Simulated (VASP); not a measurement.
Data:

```xyz
4
Lattice="0.0000 2.8916 2.8916 2.8916 0.0000 2.8916 2.8916 2.8916 0.0000" Properties=species:S:1:pos:R:3 pbc="T T T"
Ga     0.0000     0.0000     0.0000
Fe     2.8916     2.8916     2.8916
Fe     4.3374     4.3374     4.3374
Fe     1.4458     1.4458     1.4458
```

Level of theory: PBE GGA + U (Dudarev), VASP's PBE PAW potentials (set 64) (plane waves; VASP). Run with 400 eV cut-off, 8×8×8 Γ-centred mesh, first-order Methfessel-Paxton smearing of 0.10 eV, potentials Ga_d Fe, U − J: Fe 1.00 eV.

The run has a spin-polarised start.

### Question
Give the stress tensor in GPa (positive for a compressed cell).

### Answer

```
2.12  0.00  0.00
0.00  2.12  0.00
0.00  0.00  2.12
```
The pressure is its mean diagonal, 2.12 GPa.

The structure comes from a computed database's GaFe3 entry (Fm-3m); how it stands against other phases isn't given here. The cell was not relaxed at this level. The run is one of a series of settings (LDAU = .TRUE., LDAUJ = 0 0, LDAUL = -1 2, LDAUTYPE = 2, LDAUU = 0 1.0 against the base run), some of them coarse on purpose.
